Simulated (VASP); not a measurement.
# HfMg3InS2 (R-3m) in VASP: single point with r2SCAN

Aim: the single point of HfMg3InS2 with r2SCAN.

All numbers are computed with VASP 6.6.1; they aren't measurements. Logs are shortened: lines on timing, memory, paths and dates and some standing lists are left out, and cuts for length are marked.

## 1. The cell of the first run

The structure is trigonal, space group R-3m (No. 166). The conventional cell has a = 6.573 Å, b = 6.573 Å, c = 12.865 Å, α = 90.00°, β = 90.00°, γ = 120.00°. Within 3.3 Å of Hf (site symmetry -3m) lie 2 S at 2.45 Å and 6 Mg at 3.29 Å. Within 4.0 Å of In (site symmetry -3m) lie 6 Mg at 2.86 Å and 8 S at 3.81 to 3.99 Å. Within 3.2 Å of S (site symmetry 3m) lie 1 Hf at 2.45 Å and 3 Mg at 2.64 Å. Within 3.5 Å of Mg (site symmetry 2/m) lie 2 S at 2.64 Å and 2 In at 2.86 Å and 4 Mg at 3.29 Å and 2 Hf at 3.29 Å.

## 2. Single point, r2SCAN

POSCAR

```
HfMg3InS2
1.0
    3.2866661330      1.8975575768      4.2884603043
   -3.2866661330      1.8975575768      4.2884603043
    0.0000000000     -3.7951151531      4.2884603045
Hf In S Mg
1 1 2 3
Direct
    0.0000000000      0.0000000000      0.0000000000
    0.5000000000      0.5000000000      0.5000000000
    0.8098514747      0.8098514747      0.8098514747
    0.1901485253      0.1901485253      0.1901485253
    0.5000000000      0.0000000000      0.5000000000
    0.5000000000      0.5000000000      0.0000000000
    0.0000000000      0.5000000000      0.5000000000
```

INCAR.step1

```
SYSTEM = HfMg3InS2
  PREC = Accurate
  ENCUT = 520
  ISMEAR = -1
  SIGMA = 0.03
  LREAL = .FALSE.
  LASPH = .TRUE.
  NELM = 100
  NBANDS = 30
  GGA = PE
  ALGO = Normal
  EDIFF = 1E-4
  LWAVE = .TRUE.
  LCHARG = .FALSE.
```

INCAR.step2

```
SYSTEM = HfMg3InS2
  PREC = Accurate
  ENCUT = 520
  EDIFF = 1E-7
  ISMEAR = -1
  SIGMA = 0.03
  LREAL = .FALSE.
  LASPH = .TRUE.
  NELM = 100
  ALGO = Normal
  ISIF = 2
  LWAVE = .FALSE.
  LCHARG = .TRUE.
  METAGGA = R2SCAN
  LMIXTAU = .TRUE.
  LELF = .TRUE.
  LVHAR = .TRUE.
  NBANDS = 30
  ISTART = 1
```

KPOINTS

```
regular mesh
0
G
  6 6 6
  0 0 0
```

Potentials or basis: VASP PAW PBE potentials, release 64 (Hf_pv, In_d, S, Mg).

Launch:

```
> cat potpaw_PBE.64/Hf_pv/POTCAR potpaw_PBE.64/In_d/POTCAR potpaw_PBE.64/S/POTCAR potpaw_PBE.64/Mg/POTCAR > POTCAR
> cp INCAR.step1 INCAR
> mpirun -np 1 vasp_std > vasp.out
> cp INCAR.step2 INCAR
> mpirun -np 1 vasp_std > vasp.out
```

OUTCAR:

```text
SYSTEM = HfMg3InS2
   PREC = Accurate
   ENCUT = 520
   EDIFF = 1E-7
   ISMEAR = -1
   LREAL = .FALSE.
   LASPH = .TRUE.
   NELM = 100
   ISIF = 2
   METAGGA = R2SCAN
   ISTART = 1

 ion  position               nearest neighbor table
   1  0.000  0.000  0.000-   3 2.45   4 2.45   6 3.29   6 3.29   5 3.29   7 3.29   5 3.29   7 3.29

   2  0.500  0.500  0.500-   6 2.86   6 2.86   7 2.86   5 2.86   5 2.86   7 2.86
   3  0.810  0.810  0.810-   1 2.45   5 2.64   7 2.64   6 2.64
   4  0.190  0.190  0.190-   1 2.45   5 2.64   7 2.64   6 2.64
   5  0.500  0.000  0.500-   3 2.64   4 2.64   2 2.86   2 2.86   7 3.29   7 3.29   6 3.29   6 3.29
                             1 3.29   1 3.29
   6  0.500  0.500  0.000-   3 2.64   4 2.64   2 2.86   2 2.86   1 3.29   1 3.29   5 3.29   5 3.29
                             7 3.29   7 3.29
   7  0.000  0.500  0.500-   3 2.64   4 2.64   2 2.86   2 2.86   5 3.29   5 3.29   1 3.29   6 3.29
                             1 3.29   6 3.29

  LATTYP: Found a trigonal (rhomboedric) cell.
 ALAT       =     5.7265863137
 COS(alpha) =     0.3412061245

  Lattice vectors:

 A1 = (   3.2866661330,   1.8975575768,   4.2884603043)
 A2 = (  -3.2866661330,   1.8975575768,   4.2884603043)
 A3 = (   0.0000000000,  -3.7951151531,   4.2884603045)

Analysis of symmetry for initial positions (statically):
=====================================================================
 Subroutine PRICEL returns:
 Original cell was already a primitive cell.

 Routine SETGRP: Setting up the symmetry group for a
 trigonal (rhombohedral) supercell.

 Subroutine GETGRP returns: Found 12 space group operations
 (whereof 12 operations were pure point group operations)
 out of a pool of 12 trial point group operations.

The static configuration has the point symmetry D_3d.

Analysis of symmetry for dynamics (positions and initial velocities):
=====================================================================
 Subroutine PRICEL returns:
 Original cell was already a primitive cell.

 Routine SETGRP: Setting up the symmetry group for a
 trigonal (rhombohedral) supercell.

 Subroutine GETGRP returns: Found 12 space group operations
 (whereof 12 operations were pure point group operations)
 out of a pool of 12 trial point group operations.

The dynamic configuration has the point symmetry D_3d.

 Subroutine INISYM returns: Found 12 space group operations
 (whereof 12 operations are pure point group operations),
 and found     1 'primitive' translations

----------------------------------------------------------------------------------------

                                     Primitive cell

  volume of cell :     160.4735

  direct lattice vectors                    reciprocal lattice vectors
     3.286666133  1.897557577  4.288460304     0.152129842  0.087832205  0.077727975
    -3.286666133  1.897557577  4.288460304    -0.152129842  0.087832205  0.077727975
     0.000000000 -3.795115153  4.288460305     0.000000000 -0.175664411  0.077727975

  length of vectors
     5.726586314  5.726586314  5.726586314     0.192092746  0.192092746  0.192092746

  position of ions in fractional coordinates (direct lattice)
     0.000000000  0.000000000  0.000000000
     0.500000000  0.500000000  0.500000000
     0.809851475  0.809851475  0.809851475
     0.190148525  0.190148525  0.190148525
     0.500000000  0.000000000  0.500000000
     0.500000000  0.500000000  0.000000000
     0.000000000  0.500000000  0.500000000

  ion indices of the primitive-cell ions
   primitive index   ion index
                 1           1
                 2           2
                 3           3
                 4           4
                 5           5
                 6           6
                 7           7

----------------------------------------------------------------------------------------

 KPOINTS: regular mesh

Automatic generation of k-mesh.
 Grid dimensions read from file:
 generate k-points for:    6    6    6

 Generating k-lattice:

  Cartesian coordinates                     Fractional coordinates (reciprocal lattice)
     0.025354974  0.014638701  0.012954662     0.166666667  0.000000000  0.000000000
    -0.025354974  0.014638701  0.012954662     0.000000000  0.166666667  0.000000000
     0.000000000 -0.029277402  0.012954662     0.000000000  0.000000000  0.166666667

  Length of vectors
     0.032015458  0.032015458  0.032015458

  Shift w.r.t. Gamma in fractional coordinates (k-lattice)
     0.000000000  0.000000000  0.000000000

 Subroutine IBZKPT returns following result:
 ===========================================

 Found     32 irreducible k-points:

 Following reciprocal coordinates:
            Coordinates               Weight
  0.000000  0.000000  0.000000      1.000000
  0.166667  0.000000  0.000000      6.000000
  0.333333  0.000000 -0.000000      6.000000
  0.500000  0.000000  0.000000      3.000000
  0.166667  0.166667  0.000000      6.000000
  0.333333  0.166667  0.000000     12.000000
[... 16 lines left out ...]
  0.500000  0.500000  0.166667      6.000000
 -0.333333  0.500000  0.166667     12.000000
 [... further k-points ...]
   k-points           NKPTS =     32   k-points in BZ     NKDIM =     32   number of bands    NBANDS=     30
   number of dos      NEDOS =    301   number of ions     NIONS =      7
   total plane-waves  NPLWV = 110592
   dimension x,y,z NGX =    48 NGY =   48 NGZ =   48
   dimension x,y,z NGXF=    96 NGYF=   96 NGZF=   96
   ions per type =               1   1   2   3
   NGX,Y,Z   is equivalent  to a cutoff of  13.93, 13.93, 13.93 a.u.
   NGXF,Y,Z  is equivalent  to a cutoff of  27.87, 27.87, 27.87 a.u.
 SYSTEM =  HfMg3InS2
   PREC   = accura    normal or accurate (medium, high low for compatibility)
   ISTART =      1    job   : 0-new  1-cont  2-samecut
   ICHARG =      0    charge: 1-file 2-atom 10-const
   ISPIN  =      1    spin polarized calculation?
   LNONCOLLINEAR =      F non collinear calculations
   LSORBIT =      F    spin-orbit coupling
   LASPH  =      T    aspherical Exc in radial PAW
   ENCUT  =  520.0 eV  38.22 Ry    6.18 a.u.  10.65 10.65 10.65*2*pi/ulx,y,z
   NELM   =    100;   NELMIN=  2; NELMDL=  0     # of ELM steps
   EDIFF  = 0.1E-06   stopping-criterion for ELM
   LREAL  =      F    real-space projection
   EDIFFG = 0.1E-05   stopping-criterion for IOM
   NSW    =      0    number of steps for IOM
   IBRION =     -1    ionic relax: 0-MD 1-quasi-New 2-CG
   NFREE  =      0    steps in history (QN), initial steepest desc. (CG)
   ISIF   =      2    stress and relaxation
   ISYM   =      2    0-nonsym 1-usesym 2-fastsym
   POTIM  = 0.5000    time-step for ionic-motion
   TEBEG  =    0.0;   TEEND  =   0.0 temperature during run
   PSTRESS=    0.0 pullay stress
   NELECT =      41.0000    total number of electrons
   NUPDOWN=      -1.0000    fix difference up-down
   EMIN   =  10.00;   EMAX   =-10.00  energy-range for DOS
   EFERMI =   0.00;   METHOD = LEGACY
   ISMEAR =    -1;   SIGMA  =   0.03  broadening in eV -4-tet -1-fermi 0-gaus
   EFERMI_NEDOS =   21; number of points for ismear=-14 and -15
   IALGO  =     38    algorithm
   IMIX   =      4    mixing-type and parameters
     AMIX     =   0.40;   BMIX     =  1.00
     AMIX_MAG =   1.60;   BMIX_MAG =  1.00
  volume/ion in A,a.u.               =      22.92       154.70
  Fermi-wavevector in a.u.,A,eV,Ry     =   1.038807  1.963061 14.682331  1.079121
  Thomas-Fermi vector in A             =   2.173309
   LORBIT       =      0    0 simple, 1 ext, 2 COOP (PROOUT), +10 PAW based schemes
   METAGGA = R2SCAN    functional components
   LHFCALC =     F    Hartree Fock is set to
   AEXX    =    0.0000 exact exchange contribution
   IVDW    =     0    specifies the selected vdW correction
   LEPSILON=     F    determine dielectric tensor
   LRPA    =     F    only Hartree local field effects (RPA)
 non-spin polarized calculation
  energy-cutoff  :      520.00
  volume of cell :      160.47
 maximum number of plane-waves:      4348
 NGX is ok and might be reduce to    48
   NGX = 21   NGY = 21   NGZ = 21

 number of electron      40.9999997 magnetization

 Free energy of the ion-electron system (eV)
  ---------------------------------------------------
  ext. energy  EPLUGINS =         0.00000000
  ---------------------------------------------------
  free energy    TOTEN  =       -98.00573597 eV

  energy without entropy =      -97.98427251  energy(sigma->0) =      -97.99500424

 E-fermi :   3.9983     XC(G=0):  -9.8609

 val. band max:        3.9836805647   @ k =   0.5000   0.3333   0.0000
 cond. band min:       4.0040492474   @ k =   0.3333   0.3333  -0.0000
 fundamental gap:      0.0203686827
 Fermi energy:         3.9982643184

 k-point     1 :       0.0000    0.0000    0.0000
  band No.  band energies     occupation
      1     -28.6240      2.00000
      2     -28.6240      2.00000
      3     -28.5837      2.00000
      4     -11.1711      2.00000
      5     -11.1711      2.00000
      6     -11.0988      2.00000
[... 22 lines left out ...]
     29       8.9293      0.00000
     30       8.9293      0.00000

 k-point     2 :       0.1667    0.0000    0.0000
  band No.  band energies     occupation
      1     -28.6241      2.00000
      2     -28.6240      2.00000
      3     -28.5837      2.00000
      4     -11.1710      2.00000
      5     -11.1705      2.00000
      6     -11.0989      2.00000
[... 22 lines left out ...]
     29       8.9251      0.00000
     30       9.0138      0.00000

 k-point     3 :       0.3333    0.0000   -0.0000
  band No.  band energies     occupation
      1     -28.6242      2.00000
      2     -28.6241      2.00000
      3     -28.5839      2.00000
      4     -11.1709      2.00000
      5     -11.1695      2.00000
      6     -11.0990      2.00000
[... 682 lines left out ...]
     29       9.1855      0.00000
     30       9.9046      0.00000

 k-point    24 :      -0.3333    0.5000    0.1667
  band No.  band energies     occupation
      1     -28.6242      2.00000
      2     -28.6242      2.00000
      3     -28.5842      2.00000
      4     -11.1702      2.00000
      5     -11.1649      2.00000
      6     -11.1006      2.00000
[... 22 lines left out ...]
     29       9.2853      0.00000
     30       9.7528      0.00000

 [... further k-points ...]
[... 5 lines left out ...]
  --------------------------------------------------------------------------------------
  -------------------------------------------------------------------------------------
  Total       -0.3093271     -0.3093271     -0.5101730      0.0000000     -0.0000000      0.0000000
  in kB       -3.0883416     -3.0883416     -5.0936006      0.0000000     -0.0000000      0.0000000
  external PRESSURE =      -3.7567612 kB  Pullay stress =       0.0000000 kB

 VOLUME and BASIS-vectors are now :
 -----------------------------------------------------------------------------
  energy-cutoff  :      520.00
  volume of cell :      160.47
      direct lattice vectors                 reciprocal lattice vectors
     3.286666133  1.897557577  4.288460304     0.152129842  0.087832205  0.077727975
    -3.286666133  1.897557577  4.288460304    -0.152129842  0.087832205  0.077727975
     0.000000000 -3.795115153  4.288460305     0.000000000 -0.175664411  0.077727975

 POSITION                                       TOTAL-FORCE (eV/Angst)
 -----------------------------------------------------------------------------------
      0.00000      0.00000      0.00000         0.000000     -0.000000      0.000000
      0.00000      0.00000      6.43269        -0.000000      0.000000     -0.000000
      0.00000      0.00000     10.41905         0.000000      0.000000      0.054669
      0.00000      0.00000      2.44633         0.000000     -0.000000     -0.054669
      1.64333     -0.94878      4.28846         0.000000      0.000000     -0.000000
      0.00000      1.89756      4.28846         0.000000     -0.000000     -0.000000
     -1.64333     -0.94878      4.28846         0.000000     -0.000000      0.000000
 -----------------------------------------------------------------------------------
    total drift:                                0.000000      0.000000     -0.000000

  FREE ENERGIE OF THE ION-ELECTRON SYSTEM (eV)
  ---------------------------------------------------
  free  energy   TOTEN  =       -98.0057359718 eV

  energy  without entropy=      -97.9842725091  energy(sigma->0) =      -97.99500424
```

Run time: 12 min. Hardware: 1 thread of Intel Xeon Platinum 8259CL at 2.50GHz (Skylake/Cascade Lake), shared host; peak memory 0.49 GiB.

What came out:

- Free energy: -98.0057 eV
- Pressure: -0.4 GPa
- Largest force: 0.055 eV/Å
- Band gap on the k mesh: zero (an odd number of electrons rules out a gap without spin polarisation)

Forces on the atoms (eV/Å):
```
Hf   0.000  0.000  0.000
In   0.000  0.000  0.000
S    0.000  0.000  0.055
S    0.000  0.000 -0.055
Mg   0.000  0.000  0.000
Mg   0.000  0.000  0.000
Mg   0.000  0.000  0.000
```

Caveat: the PAW data sets were made with another functional, which shifts forces and pressure a little; spin-orbit coupling is left out, which moves the levels of the heavy elements.

The gap in the log of VASP goes by the Fermi energy; the results here count the filled bands.